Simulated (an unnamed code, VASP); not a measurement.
**One calculation of MoCS2O, two programs**

INCAR

```
ALGO = Fast
DIPOL = 0.5 0.5 0.351
EDIFF = 1E-6
ENCUT = 520
GGA = PE
IDIPOL = 3
ISIF = 2
ISMEAR = 0
IVDW = 12
LASPH = True
LCHARG = False
LDIPOL = True
LREAL = False
LWAVE = False
NBANDS = 26
NELM = 100
PREC = Accurate
SIGMA = 0.1
```

File KPOINTS:

```
k-points
0
Gamma
  9 9 1
```

POSCAR

```
MoCS2O
1.0
    3.1348070126      0.0000000000      0.0000000000
   -1.5674035063      2.7148225088      0.0000000000
    0.0000000000      0.0000000000     21.7688988493
Mo S O C
1 2 1 1
Direct
    0.0000000000      0.0000000000      0.2576818177
    0.3333333333      0.6666666667      0.3316152507
    0.6666666667      0.3333333333      0.1837483847
    0.3333333333      0.6666666667      0.4648328296
    0.3333333333      0.6666666667      0.5176604902
```

Input for the unnamed code:

```yaml
crystal:
  lattice:
    - [3.1348070126, 0.0, 0.0]
    - [-1.5674035063, 2.7148225088, 0.0]
    - [0.0, 0.0, 21.7688988493]
  atoms:
    - { symbol: Mo, position: [0.0, 0.0, 0.2576818177] }
    - { symbol: S, position: [0.3333333333, 0.6666666667, 0.3316152507] }
    - { symbol: S, position: [0.6666666667, 0.3333333333, 0.1837483847] }
    - { symbol: O, position: [0.3333333333, 0.6666666667, 0.4648328296] }
    - { symbol: C, position: [0.3333333333, 0.6666666667, 0.5176604902] }
basis:
  ecutwfc: 420
kpoints:
  mp_grid: { grid: [9, 9, 1] }
hamiltonian:
  xc: pbe
  dispersion: d3bj
scf:
  occupations: { method: gaussian, width: 0.1 }
output:
  forces: true
  eigenvalues: true
efield:
  axis: 3
  dipole_correction: true
  ramp_width: 0.04
```

Alike in both runs: task single point; functional PBE; dispersion D3(BJ); k mesh 9 × 9 × 1; occupations gaussian, width 0.1 eV; no spin polarisation.

```csv
,VASP,unnamed code
version,VASP 6.6.1,unnamed code
potentials or method,"VASP PAW PBE potentials, release 64 (Mo_sv, S, O, C)","scalar-relativistic, plane waves, PAW"
plane-wave cutoff (eV),520,420
valence electrons in the cell,36,36
```

|  | VASP | unnamed code | unnamed code less VASP |
| --- | --- | --- | --- |
| gap on the k mesh at the Fermi level (eV) | none | none | - |
| rms of the force components (eV/Å) | 0.348 | 0.645 | +0.2967 |
| work function, face that differs most (eV) | 5.23 | 5.31 | +0.088 |

Atom by atom the forces differ by 0.309 eV/Å (rms over components). A gap of «none» marks a metal or a gap that the smearing closes. One of these differences is far larger than is usual between the two programs; its cause wasn't traced.

Caveats: the standard files for N, O and F lose accuracy on very short bonds.

Time and hardware:

- unnamed code: 3.9 s of wall time on 1 thread of an Intel Xeon Platinum 8124M (Skylake/Cascade Lake), started by `dft run input.yaml --threads 1 --pin off --max-ram 3072MiB --backend cpu --events-out ev --progress --plain --runs-dir out`.

Each time is that of a single run on a host shared with other jobs, which can slow it. A time includes anything else that the run computed. The unnamed code was a development build. These times show the scale of the cost.
